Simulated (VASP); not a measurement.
Given:

```yaml
crystal:
  lattice:
    - [-2.19705, 3.28680, 3.81175]
    - [2.19705, -3.28680, 3.81175]
    - [2.19705, 3.28680, -3.81175]
  atoms:
    - { symbol: Cs, position: [0.25562, 0.25562, 0.00000] }
    - { symbol: Cs, position: [0.74438, 0.74438, 0.00000] }
    - { symbol: O, position: [0.61545, 0.00000, 0.61545] }
    - { symbol: O, position: [0.38455, 0.00000, 0.38455] }
```

Method: PBE GGA, VASP's PBE PAW potentials (set 64) (plane waves; VASP). Run with 500 eV cut-off, Gaussian smearing of 0.050 eV, potentials Cs_sv O.

Unless said otherwise, spin-orbit coupling is left out, though it shifts the bands of the heavy elements here.

### Question
Give the energies of bands 11 to 18 at the high-symmetry points, in eV from the valence-band maximum.

### Answer

```csv
band,Γ,X,F2,Y0,R,W,S,T
11,-5.16,-5.02,-5.06,-5.03,-5.02,-5.04,-5.06,-5.06
12,-3.71,-3.84,-3.41,-3.80,-3.35,-3.37,-3.68,-3.42
13,-3.68,-3.42,-3.37,-3.44,-3.27,-3.29,-3.54,-3.29
14,-0.62,-0.51,-0.55,-0.51,-0.67,-0.71,-0.45,-0.70
15,0.00,-0.36,-0.51,-0.36,-0.36,-0.57,-0.37,-0.62
16,1.79,2.12,2.64,2.16,2.77,3.04,2.45,2.64
17,2.13,3.55,3.50,3.25,3.37,3.24,3.79,2.94
18,2.93,3.62,4.19,3.79,4.88,3.57,3.84,3.34
```

The gap is indirect, 1.68 eV, from the valence maximum at Γ to the conduction minimum at Γ-Y0 at 0.29.

The structure comes from a computed database's Cs2O2 entry (Immm); how it stands against other phases isn't given here. It was relaxed first.
